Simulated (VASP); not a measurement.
Data:

```
AuCu3
1.0
    3.70935     0.00000     0.00000
    0.00000     3.70935     0.00000
    0.00000     0.00000     3.70935
Cu Au
3 1
Direct
  0.00000   0.50000   0.50000
  0.50000   0.00000   0.50000
  0.50000   0.50000   0.00000
  0.00000   0.00000   0.00000
```

Level of theory: SCAN meta-GGA, VASP's PBE PAW potentials (set 64) (plane waves; VASP 6.6.1). Run with 520 eV cut-off, 9×9×9 Γ-centred mesh, tetrahedra with Blöchl corrections, potentials Cu Au.

Q: Give the energies of bands 12 to 25 at the high-symmetry points, in eV from the Fermi level.

A: 
```tsv
band	Γ	X	M	R
12	-2.47	-2.84	-3.41	-3.15
13	-1.88	-2.67	-3.41	-1.82
14	-1.79	-2.67	-2.68	-1.82
15	-1.79	-2.49	-2.66	-1.82
16	-1.67	-2.48	-2.66	-1.72
17	-1.67	-2.48	-2.48	-1.72
18	-1.67	-2.44	-2.48	-1.72
19	-1.42	-2.19	-2.35	-1.72
20	-1.42	-2.11	-2.32	-1.72
21	-1.42	-1.67	-0.61	-1.27
22	1.16	-1.43	-0.61	-1.27
23	1.16	5.93	-0.51	-1.27
24	1.16	5.93	0.47	-1.20
25	6.23	7.07	9.03	2.36
```

It has no gap at this level: it comes out as a metal or semimetal.

The compound is Cu3Au in the L1_2 structure. It was relaxed first.
